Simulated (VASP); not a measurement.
# NbTe (Pm-3m) in VASP: reference runs

Reference runs on NbTe: the cell as given and a disturbed copy.

All numbers are computed with VASP 6.6.1; they aren't measurements. Logs are shortened: lines on timing, memory, paths and dates and some standing lists are left out, and cuts for length are marked.

### 1 The crystal as given

The structure is cubic, space group Pm-3m (No. 221). The conventional cell has a = 3.426 Å, b = 3.426 Å, c = 3.426 Å, α = 90.00°, β = 90.00°, γ = 90.00°. Nb (site symmetry m-3m) has 8 Te at 2.97 Å as nearest neighbours. Te (site symmetry m-3m) has 8 Nb at 2.97 Å as nearest neighbours.

The cell was built by a generator and needn't be a form met in nature.

### 2 Single point, PBE

INCAR

```
SYSTEM = NbTe
ALGO = Normal ; EDIFF = 1E-7
ENCUT = 520 ; GGA = PE
ISIF = 2 ; ISMEAR = -1
LASPH = .True. ; LCHARG = .False.
LREAL = .False. ; LWAVE = .False.
NBANDS = 16 ; NELM = 60
PREC = Accurate ; SIGMA = 0.05
```

KPOINTS

```
k-points
0
Gamma
  8 8 8
  0 0 0
```

POSCAR

```
NbTe
1.0
    3.4257000000      0.0000000000      0.0000000000
    0.0000000000      3.4257000000      0.0000000000
    0.0000000000      0.0000000000      3.4257000000
Nb Te
1 1
Direct
    0.5000000000      0.5000000000      0.5000000000
    0.0000000000      0.0000000000      0.0000000000
```

Potentials or basis: VASP PAW PBE potentials, release 64 (Nb_sv, Te).

The run is started by

```sh
> cat potpaw_PBE.64/Nb_sv/POTCAR potpaw_PBE.64/Te/POTCAR > POTCAR
> mpirun -np 1 vasp_std > vasp.out
```

OUTCAR:

```text
SYSTEM = NbTe
   EDIFF = 1E-7
   ENCUT = 520
   GGA = PE
   ISIF = 2
   ISMEAR = -1
   LASPH = .True.
   LREAL = .False.
   NELM = 60
   PREC = Accurate

 ion  position               nearest neighbor table
   1  0.500  0.500  0.500-   2 2.97   2 2.97   2 2.97   2 2.97   2 2.97   2 2.97   2 2.97   2 2.97

   2  0.000  0.000  0.000-   1 2.97   1 2.97   1 2.97   1 2.97   1 2.97   1 2.97   1 2.97   1 2.97

  LATTYP: Found a simple cubic cell.
 ALAT       =     3.4257000000

  Lattice vectors:

 A1 = (   3.4257000000,   0.0000000000,   0.0000000000)
 A2 = (   0.0000000000,   3.4257000000,   0.0000000000)
 A3 = (   0.0000000000,   0.0000000000,   3.4257000000)

Analysis of symmetry for initial positions (statically):
=====================================================================
 Subroutine PRICEL returns:
 Original cell was already a primitive cell.

 Routine SETGRP: Setting up the symmetry group for a
 simple cubic supercell.

 Subroutine GETGRP returns: Found 48 space group operations
 (whereof 48 operations were pure point group operations)
 out of a pool of 48 trial point group operations.

The static configuration has the point symmetry O_h .

Analysis of symmetry for dynamics (positions and initial velocities):
=====================================================================
 Subroutine PRICEL returns:
 Original cell was already a primitive cell.

 Routine SETGRP: Setting up the symmetry group for a
 simple cubic supercell.

 Subroutine GETGRP returns: Found 48 space group operations
 (whereof 48 operations were pure point group operations)
 out of a pool of 48 trial point group operations.

The dynamic configuration has the point symmetry O_h .

 Subroutine INISYM returns: Found 48 space group operations
 (whereof 48 operations are pure point group operations),
 and found     1 'primitive' translations

----------------------------------------------------------------------------------------

                                     Primitive cell

  volume of cell :      40.2020

  direct lattice vectors                    reciprocal lattice vectors
     3.425700000  0.000000000  0.000000000     0.291911142  0.000000000  0.000000000
     0.000000000  3.425700000  0.000000000     0.000000000  0.291911142  0.000000000
     0.000000000  0.000000000  3.425700000     0.000000000  0.000000000  0.291911142

  length of vectors
     3.425700000  3.425700000  3.425700000     0.291911142  0.291911142  0.291911142

  position of ions in fractional coordinates (direct lattice)
     0.500000000  0.500000000  0.500000000
     0.000000000  0.000000000  0.000000000

  ion indices of the primitive-cell ions
   primitive index   ion index
                 1           1
                 2           2

----------------------------------------------------------------------------------------

 KPOINTS: k-points

Automatic generation of k-mesh.
 Grid dimensions read from file:
 generate k-points for:    8    8    8

 Generating k-lattice:

  Cartesian coordinates                     Fractional coordinates (reciprocal lattice)
     0.036488893  0.000000000  0.000000000     0.125000000  0.000000000  0.000000000
     0.000000000  0.036488893  0.000000000     0.000000000  0.125000000  0.000000000
     0.000000000  0.000000000  0.036488893     0.000000000  0.000000000  0.125000000

  Length of vectors
     0.036488893  0.036488893  0.036488893

  Shift w.r.t. Gamma in fractional coordinates (k-lattice)
     0.000000000  0.000000000  0.000000000

 Subroutine IBZKPT returns following result:
 ===========================================

 Found     35 irreducible k-points:

 Following reciprocal coordinates:
            Coordinates               Weight
  0.000000  0.000000  0.000000      1.000000
  0.125000  0.000000  0.000000      6.000000
  0.250000  0.000000  0.000000      6.000000
  0.375000  0.000000  0.000000      6.000000
  0.500000  0.000000  0.000000      3.000000
  0.125000  0.125000  0.000000     12.000000
[... 16 lines left out ...]
  0.375000  0.375000  0.125000     24.000000
  0.500000  0.375000  0.125000     24.000000
 [... further k-points ...]
   k-points           NKPTS =     35   k-points in BZ     NKDIM =     35   number of bands    NBANDS=     16
   number of dos      NEDOS =    301   number of ions     NIONS =      2
   total plane-waves  NPLWV =  21952
   dimension x,y,z NGX =    28 NGY =   28 NGZ =   28
   dimension x,y,z NGXF=    56 NGYF=   56 NGZF=   56
   ions per type =               1   1
   NGX,Y,Z   is equivalent  to a cutoff of  13.59, 13.59, 13.59 a.u.
   NGXF,Y,Z  is equivalent  to a cutoff of  27.18, 27.18, 27.18 a.u.
 SYSTEM =  NbTe
   PREC   = accura    normal or accurate (medium, high low for compatibility)
   ISTART =      0    job   : 0-new  1-cont  2-samecut
   ICHARG =      2    charge: 1-file 2-atom 10-const
   ISPIN  =      1    spin polarized calculation?
   LNONCOLLINEAR =      F non collinear calculations
   LSORBIT =      F    spin-orbit coupling
   LASPH  =      T    aspherical Exc in radial PAW
   ENCUT  =  520.0 eV  38.22 Ry    6.18 a.u.   6.37  6.37  6.37*2*pi/ulx,y,z
   NELM   =     60;   NELMIN=  2; NELMDL= -5     # of ELM steps
   EDIFF  = 0.1E-06   stopping-criterion for ELM
   LREAL  =      F    real-space projection
   EDIFFG = 0.1E-05   stopping-criterion for IOM
   NSW    =      0    number of steps for IOM
   IBRION =     -1    ionic relax: 0-MD 1-quasi-New 2-CG
   NFREE  =      0    steps in history (QN), initial steepest desc. (CG)
   ISIF   =      2    stress and relaxation
   ISYM   =      2    0-nonsym 1-usesym 2-fastsym
   POTIM  = 0.5000    time-step for ionic-motion
   TEBEG  =    0.0;   TEEND  =   0.0 temperature during run
   PSTRESS=    0.0 pullay stress
   NELECT =      19.0000    total number of electrons
   NUPDOWN=      -1.0000    fix difference up-down
   EMIN   =  10.00;   EMAX   =-10.00  energy-range for DOS
   EFERMI =   0.00;   METHOD = LEGACY
   ISMEAR =    -1;   SIGMA  =   0.05  broadening in eV -4-tet -1-fermi 0-gaus
   EFERMI_NEDOS =   21; number of points for ismear=-14 and -15
   IALGO  =     38    algorithm
   IMIX   =      4    mixing-type and parameters
     AMIX     =   0.40;   BMIX     =  1.00
     AMIX_MAG =   1.60;   BMIX_MAG =  1.00
  volume/ion in A,a.u.               =      20.10       135.65
  Fermi-wavevector in a.u.,A,eV,Ry     =   1.275195  2.409770 22.124747  1.626123
  Thomas-Fermi vector in A             =   2.407921
   LORBIT       =      0    0 simple, 1 ext, 2 COOP (PROOUT), +10 PAW based schemes
   GGA     = PE    functional components
   LHFCALC =     F    Hartree Fock is set to
   AEXX    =    0.0000 exact exchange contribution
   IVDW    =     0    specifies the selected vdW correction
   LEPSILON=     F    determine dielectric tensor
   LRPA    =     F    only Hartree local field effects (RPA)
 non-spin polarized calculation
  energy-cutoff  :      520.00
  volume of cell :       40.20
 maximum number of plane-waves:      1108
 NGX is ok and might be reduce to    28
   NGX = 13   NGY = 13   NGZ = 13

 number of electron      18.9999999 magnetization

 Free energy of the ion-electron system (eV)
  ---------------------------------------------------
  ext. energy  EPLUGINS =         0.00000000
  ---------------------------------------------------
  free energy    TOTEN  =       -13.49629405 eV

  energy without entropy =      -13.47508576  energy(sigma->0) =      -13.48568991

 E-fermi :  12.0896     XC(G=0): -11.8087

 val. band max:       12.0719580604   @ k =   0.2500   0.0000   0.0000
 cond. band min:      12.1415030230   @ k =   0.3750   0.3750   0.2500
 fundamental gap:      0.0695449626
 Fermi energy:        12.0896467619

 k-point     1 :       0.0000    0.0000    0.0000
  band No.  band energies     occupation
      1     -43.2087      2.00000
      2     -19.2204      2.00000
      3     -19.2204      2.00000
      4     -19.2204      2.00000
      5      -2.3064      2.00000
      6       9.4095      2.00000
[... 8 lines left out ...]
     15      20.2344      0.00000
     16      20.2344      0.00000

 k-point     2 :       0.1250    0.0000    0.0000
  band No.  band energies     occupation
      1     -43.2069      2.00000
      2     -19.2501      2.00000
      3     -19.2173      2.00000
      4     -19.2173      2.00000
      5      -2.1202      2.00000
      6       8.4521      2.00000
[... 8 lines left out ...]
     15      19.4396      0.00000
     16      20.7812      0.00000

 k-point     3 :       0.2500    0.0000    0.0000
  band No.  band energies     occupation
      1     -43.2025      2.00000
      2     -19.3211      2.00000
      3     -19.2098      2.00000
      4     -19.2098      2.00000
      5      -1.6048      2.00000
      6       6.5956      2.00000
[... 8 lines left out ...]
     15      18.0734      0.00000
     16      22.4560      0.00000

 k-point     4 :       0.3750    0.0000    0.0000
  band No.  band energies     occupation
      1     -43.1981      2.00000
      2     -19.3911      2.00000
      3     -19.2024      2.00000
      4     -19.2024      2.00000
      5      -0.9337      2.00000
      6       4.9589      2.00000
[... 8 lines left out ...]
     15      17.7367      0.00000
     16      20.4918      0.00000
[... 324 lines left out ...]
 k-point    22 :       0.5000    0.2500    0.1250
  band No.  band energies     occupation
      1     -43.1884      2.00000
      2     -19.3977      2.00000
      3     -19.2898      2.00000
      4     -19.2182      2.00000
      5      -0.1885      2.00000
      6       5.2712      2.00000
[... 8 lines left out ...]
     15      19.0014      0.00000
     16      19.9691      0.00000

 k-point    23 :       0.3750    0.3750    0.1250
  band No.  band energies     occupation
      1     -43.1859      2.00000
      2     -19.3609      2.00000
      3     -19.3568      2.00000
      4     -19.2149      2.00000
      5      -0.0931      2.00000
      6       6.2227      2.00000
[... 8 lines left out ...]
     15      19.7248      0.00000
     16      20.7995      0.00000

 k-point    24 :       0.5000    0.3750    0.1250
  band No.  band energies     occupation
      1     -43.1841      2.00000
      2     -19.3856      2.00000
      3     -19.3541      2.00000
      4     -19.2123      2.00000
      5       0.0693      2.00000
      6       5.9924      2.00000
[... 8 lines left out ...]
     15      19.5853      0.00000
     16      20.3473      0.00000

 [... further k-points ...]

------------------------ aborting loop because EDIFF is reached ----------------------------------------

  FORCE on cell =-STRESS in cart. coord.  units (eV):
  Direction    XX          YY          ZZ          XY          YZ          ZX
  --------------------------------------------------------------------------------------
  -------------------------------------------------------------------------------------
  Total       -0.0447512     -0.0447512     -0.0447512      0.0000000      0.0000000     -0.0000000
  in kB       -1.7834759     -1.7834759     -1.7834759      0.0000000      0.0000000     -0.0000000
  external PRESSURE =      -1.7834759 kB  Pullay stress =       0.0000000 kB

 VOLUME and BASIS-vectors are now :
 -----------------------------------------------------------------------------
  energy-cutoff  :      520.00
  volume of cell :       40.20
      direct lattice vectors                 reciprocal lattice vectors
     3.425700000  0.000000000  0.000000000     0.291911142  0.000000000  0.000000000
     0.000000000  3.425700000  0.000000000     0.000000000  0.291911142  0.000000000
     0.000000000  0.000000000  3.425700000     0.000000000  0.000000000  0.291911142

 POSITION                                       TOTAL-FORCE (eV/Angst)
 -----------------------------------------------------------------------------------
      1.71285      1.71285      1.71285         0.000000      0.000000      0.000000
      0.00000      0.00000      0.00000         0.000000      0.000000      0.000000
 -----------------------------------------------------------------------------------
    total drift:                                0.000000      0.000000      0.000000

  FREE ENERGIE OF THE ION-ELECTRON SYSTEM (eV)
  ---------------------------------------------------
  free  energy   TOTEN  =       -13.4962940468 eV

  energy  without entropy=      -13.4750857635  energy(sigma->0) =      -13.48568991
```

It took 17 s on 1 thread of Intel Xeon Platinum 8488C (Sapphire Rapids), shared host; peak memory 0.16 GiB.

What came out:

```
Free energy            : -13.4963 eV
Pressure               : -0.2 GPa
Band gap on the k mesh : none (metal or under the smearing width)
```

Spin-orbit coupling is left out, which matters for the levels of Te.

### 3 Single point, PBE (atoms moved at random, drawn with an rms of 0.05 Å)

INCAR

```
  PREC = Accurate
  ENCUT = 520
  EDIFF = 1E-7
  ISMEAR = -1
  SIGMA = 0.05
  LREAL = False
  LASPH = True
  NELM = 100
  ALGO = Normal
  ISIF = 2
  LWAVE = False
  LCHARG = False
  GGA = PE
  NBANDS = 16
```

KPOINTS

```
regular mesh
0
Gamma
  8 8 8
```

POSCAR

```
NbTe
1.0
    3.4257000000      0.0000000000      0.0000000000
    0.0000000000      3.4257000000      0.0000000000
    0.0000000000      0.0000000000      3.4257000000
Nb Te
1 1
Direct
    0.4931030000      0.5000620000      0.4949070000
    0.0090090000     -0.0058380000      0.0082130000
```

Potentials or basis: VASP PAW PBE potentials, release 64 (Nb_sv, Te).

The run is started by

```sh
> cat potpaw_PBE.64/Nb_sv/POTCAR potpaw_PBE.64/Te/POTCAR > POTCAR
> mpirun -np 1 vasp_std > vasp.out
```

OUTCAR:

```text
PREC = Accurate
   ENCUT = 520
   EDIFF = 1E-7
   ISMEAR = -1
   LREAL = False
   LASPH = True
   NELM = 100
   ISIF = 2
   GGA = PE

 ion  position               nearest neighbor table
   1  0.493  0.500  0.495-   2 2.90   2 2.92   2 2.95   2 2.96   2 2.97   2 2.98   2 3.01   2 3.04

   2  0.009  0.994  0.008-   1 2.90   1 2.92   1 2.95   1 2.96   1 2.97   1 2.98   1 3.01   1 3.04

  LATTYP: Found a simple cubic cell.
 ALAT       =     3.4257000000

  Lattice vectors:
[... 193 lines left out ...]
      5      -2.3069      2.00000
      6       9.3641      2.00000
[... 433 lines left out ...]
      3     -19.2374      2.00000
      4     -19.2069      2.00000
      5      -1.4565      2.00000
      6       6.7098      2.00000
[... 8 lines left out ...]
     15      19.1425      0.00000
     16      21.0841      0.00000

 [... further k-points ...]
[... 5 lines left out ...]
  --------------------------------------------------------------------------------------
  -------------------------------------------------------------------------------------
  Total        0.0172128      0.0179794      0.0175187     -0.0410894     -0.0344217      0.0923943
  in kB        0.6859833      0.7165353      0.6981766     -1.6375416     -1.3718130      3.6822051
  external PRESSURE =       0.7002317 kB  Pullay stress =       0.0000000 kB

 VOLUME and BASIS-vectors are now :
 -----------------------------------------------------------------------------
  energy-cutoff  :      520.00
  volume of cell :       40.20
      direct lattice vectors                 reciprocal lattice vectors
     3.425700000  0.000000000  0.000000000     0.291911142  0.000000000  0.000000000
     0.000000000  3.425700000  0.000000000     0.000000000  0.291911142  0.000000000
     0.000000000  0.000000000  3.425700000     0.000000000  0.000000000  0.291911142

 POSITION                                       TOTAL-FORCE (eV/Angst)
 -----------------------------------------------------------------------------------
      1.68922      1.71306      1.69540         0.207429     -0.077000      0.173545
      0.03086      3.40570      0.02814        -0.207429      0.077000     -0.173545
 -----------------------------------------------------------------------------------
    total drift:                               -0.000104      0.000037     -0.000078

  FREE ENERGIE OF THE ION-ELECTRON SYSTEM (eV)
  ---------------------------------------------------
  free  energy   TOTEN  =       -13.4861031076 eV

  energy  without entropy=      -13.4650489399  energy(sigma->0) =      -13.47557602
```

stdout:

```text
POSCAR found type information on POSCAR NbTe
 POSCAR found :  2 types and       2 ions
 scaLAPACK will be used
 LDA part: xc-table for (Slater+PW92), standard interpolation
 POSCAR, INCAR and KPOINTS ok, starting setup
 FFT: planning ... GRIDC
 FFT: planning ... GRID_SOFT
 FFT: planning ... GRID
 WAVECAR not read
 entering main loop
```

Run time: 4.2 min. Hardware: 1 thread of Intel Xeon Platinum 8488C (Sapphire Rapids), shared host; peak memory 0.3 GiB.

What came out:

| Quantity | Value |
| --- | --- |
| Free energy | -13.4861 eV |
| Pressure | 0.1 GPa |
| Largest force | 0.281 eV/Å |
| Band gap on the k mesh | none (metal or under the smearing width) |

Forces in eV/Å, atoms in the order of the input:
```
Nb   0.207 -0.077  0.174
Te  -0.207  0.077 -0.174
```

The run has no spin-orbit coupling, so splittings on Te are missing.
